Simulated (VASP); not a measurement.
Output of a VASP run:

**OUTCAR**
```
 ion  position               nearest neighbor table
   1  0.250  0.250  0.250-   3 2.47   3 2.47   3 2.47   3 2.47
   2  0.750  0.750  0.750-   3 2.47   3 2.47   3 2.47   3 2.47
   3  0.000  0.000  0.000-   2 2.47   2 2.47   2 2.47   1 2.47   1 2.47   1 2.47   2 2.47   1 2.47
  LATTYP: Found a face centered cubic cell.
 ALAT       =     5.7053325508
 Subroutine PRICEL returns:
 Original cell was already a primitive cell.
 Subroutine GETGRP returns: Found 48 space group operations
The static configuration has the point symmetry O_h .
The dynamic configuration has the point symmetry O_h .
 Subroutine INISYM returns: Found 48 space group operations
 Subroutine IBZKPT returns following result:
 Found     20 irreducible k-points:

 Following reciprocal coordinates:
            Coordinates               Weight
  0.000000  0.000000  0.000000      1.000000
  0.142857  0.000000  0.000000      8.000000
  0.285714  0.000000  0.000000      8.000000
  0.428571  0.000000  0.000000      8.000000
  0.142857  0.142857  0.000000      6.000000
  0.285714  0.142857  0.000000     24.000000
  0.428571  0.142857  0.000000     24.000000
 -0.428571  0.142857  0.000000     24.000000
 -0.285714  0.142857  0.000000     24.000000
 -0.142857  0.142857  0.000000     12.000000
  0.285714  0.285714  0.000000      6.000000
  0.428571  0.285714  0.000000     24.000000
 -0.428571  0.285714  0.000000     24.000000
 -0.285714  0.285714  0.000000     12.000000
  0.428571  0.428571  0.000000      6.000000
 -0.428571  0.428571  0.000000     12.000000
  0.428571  0.285714  0.142857     24.000000
 -0.428571  0.285714  0.142857     48.000000
 -0.428571  0.428571  0.142857     24.000000
 -0.285714  0.428571  0.142857     24.000000
   k-points           NKPTS =     20   k-points in BZ     NKDIM =     20   number of bands    NBANDS=     10
   number of dos      NEDOS =    301   number of ions     NIONS =      3
   total plane-waves  NPLWV =  27000
   dimension x,y,z NGX =    30 NGY =   30 NGZ =   30
   dimension x,y,z NGXF=    60 NGYF=   60 NGZF=   60
   ions per type =               2   1
   PREC   = accura    normal or accurate (medium, high low for compatibility)
   ISTART =      0    job   : 0-new  1-cont  2-samecut
   ICHARG =      2    charge: 1-file 2-atom 10-const
   ISPIN  =      1    spin polarized calculation?
   LNONCOLLINEAR =      F non collinear calculations
   LSORBIT =      F    spin-orbit coupling
   INIWAV =      1    electr: 0-lowe 1-rand  2-diag
   ENCUT  =  520.0 eV  38.22 Ry    6.18 a.u.   7.50  7.50  7.50*2*pi/ulx,y,z
   NELM   =    100;   NELMIN=  2; NELMDL= -5     # of ELM steps
   EDIFF  = 0.1E-06   stopping-criterion for ELM
   LREAL  =      F    real-space projection
   NLSPLINE    = F    spline interpolate recip. space projectors
   LMAXMIX     =    2 max onsite mixed and CHGCAR
   VOSKOWN=      0    Vosko Wilk Nusair interpolation
   EDIFFG = 0.1E-05   stopping-criterion for IOM
   NSW    =      0    number of steps for IOM
   NBLOCK =      1;   KBLOCK =      1    inner block; outer block
   IBRION =     -1    ionic relax: 0-MD 1-quasi-New 2-CG
   NFREE  =      0    steps in history (QN), initial steepest desc. (CG)
   ISIF   =      2    stress and relaxation
   ISYM   =      2    0-nonsym 1-usesym 2-fastsym
   TEIN   =    0.0    initial temperature
   TEBEG  =    0.0;   TEEND  =   0.0 temperature during run
   SMASS  =  -3.00    Nose mass-parameter (am)
   PSTRESS=    0.0 pullay stress
   NELECT =      12.0000    total number of electrons
   EFERMI =   0.00;   METHOD = LEGACY
   ISMEAR =     0;   SIGMA  =   0.05  broadening in eV -4-tet -1-fermi 0-gaus
   IALGO  =     38    algorithm
   LDIAG  =      T    sub-space diagonalisation (order eigenvalues)
   IMIX   =      4    mixing-type and parameters
     AMIX     =   0.40;   BMIX     =  1.00
     AMIX_MAG =   1.60;   BMIX_MAG =  1.00
     AMIN     =   0.10
   GGA     = PE    functional components
   VOSKOWN =     0    Vosko Wilk Nusair interpolation
   LHFCALC =     F    Hartree Fock is set to
...
```

**OSZICAR**
```
       N       E                     dE             d eps       ncg     rms          rms(c)
DAV:   1     0.404778910452E+02    0.40478E+02   -0.57359E+03   400   0.116E+03
DAV:   2    -0.620057278571E+01   -0.46678E+02   -0.44154E+02   508   0.205E+02
DAV:   3    -0.120262100063E+02   -0.58256E+01   -0.58100E+01   674   0.572E+01
DAV:   4    -0.122952071938E+02   -0.26900E+00   -0.26872E+00   614   0.133E+01
DAV:   5    -0.123000998369E+02   -0.48926E-02   -0.48920E-02   582   0.173E+00    0.386E+00
DAV:   6    -0.119993726898E+02    0.30073E+00   -0.67908E-01   422   0.372E+00    0.295E+00
DAV:   7    -0.119850733482E+02    0.14299E-01   -0.19738E-01   564   0.220E+00    0.178E+00
DAV:   8    -0.119960730337E+02   -0.11000E-01   -0.32514E-02   516   0.126E+00    0.558E-01
DAV:   9    -0.119953722231E+02    0.70081E-03   -0.23954E-03   526   0.281E-01    0.214E-01
DAV:  10    -0.119960058430E+02   -0.63362E-03   -0.14462E-03   432   0.234E-01    0.119E-01
DAV:  11    -0.119959962464E+02    0.95965E-05   -0.77164E-05   582   0.644E-02    0.315E-02
DAV:  12    -0.119960026240E+02   -0.63776E-05   -0.11183E-05   444   0.239E-02    0.443E-03
DAV:  13    -0.119960023116E+02    0.31237E-06   -0.11951E-06   632   0.792E-03    0.629E-03
DAV:  14    -0.119960021748E+02    0.13679E-06   -0.20107E-07   426   0.371E-03    0.155E-03
DAV:  15    -0.119960022388E+02   -0.63955E-07   -0.28148E-08   248   0.191E-03
   1 F= -.12538202E+02 E0= -.12538202E+02  d E =-.110112E-19
```

OUTCAR:
```
------------------------ aborting loop because EDIFF is reached ----------------------------------------
 Edisp (eV)   -0.54220
  FORCE on cell =-STRESS in cart. coord.  units (eV):
  Direction    XX          YY          ZZ          XY          YZ          ZX
  --------------------------------------------------------------------------------------
  Total      -0.69849    -0.69849    -0.69849     0.00000     0.00000     0.00000
  in kB     -24.10383   -24.10383   -24.10383     0.00000     0.00000     0.00000
  external pressure =      -24.10 kB  Pullay stress =        0.00 kB
  volume of cell :       46.43
      direct lattice vectors                 reciprocal lattice vectors
     0.000000000  2.852666275  2.852666275    -0.175274621  0.175274621  0.175274621
     2.852666275  0.000000000  2.852666275     0.175274621 -0.175274621  0.175274621
     2.852666275  2.852666275  0.000000000     0.175274621  0.175274621 -0.175274621
 POSITION                                       TOTAL-FORCE (eV/Angst)
 -----------------------------------------------------------------------------------
      1.42633      1.42633      1.42633         0.000000     -0.000000      0.000000
      4.27900      4.27900      4.27900        -0.000000     -0.000000     -0.000000
      0.00000      0.00000      0.00000         0.000000      0.000000     -0.000000
 -----------------------------------------------------------------------------------
    total drift:                                0.000000     -0.000000      0.000000
  FREE ENERGIE OF THE ION-ELECTRON SYSTEM (eV)
  ---------------------------------------------------
  free  energy   TOTEN  =       -12.5382016477 eV

  energy  without entropy=      -12.5382016477  energy(sigma->0) =      -12.53820165
```
(Selected blocks of OUTCAR.)

### POSCAR
```
Li2S
1
    0.0000000000     2.8526662754     2.8526662754
    2.8526662754     0.0000000000     2.8526662754
    2.8526662754     2.8526662754     0.0000000000
Li S
2 1
Direct
  0.2500000000   0.2500000000   0.2500000000
  0.7500000000   0.7500000000   0.7500000000
  0.0000000000   0.0000000000   0.0000000000
```

Reconstruct the remaining input files.

This is not unique; one that fits is the input of the run itself, PBE GGA with D3 dispersion (zero damping), plane waves, VASP's PBE PAW potentials (set 64).

INCAR:
```
! general
SYSTEM = Li2S
PREC   = Accurate
ENCUT  = 520   ! plane-wave cut-off (eV)
LREAL  = .FALSE.   ! projection in real space or not
LASPH  = .TRUE.

! electronic loop
EDIFF  = 1E-7   ! SCF stop (eV)
NELM   = 100   ! most electronic steps
ALGO   = Normal   ! blocked Davidson

! smearing
ISMEAR = 0
SIGMA  = 0.05

! functional
GGA    = PE
IVDW   = 11   ! D3, zero damping

! ions
ISIF   = 2

! output
LWAVE  = .FALSE.
LCHARG = .FALSE.
```

### KPOINTS
```
Automatic mesh
0
Gamma
7 7 7
0 0 0
```

POTCAR, in this order: Li_sv S (PBE.64 set). Program: vasp_std.

The compound is Li2S in the antifluorite structure. This cell is one point of a volume scan, at 1.06 of the reference volume.
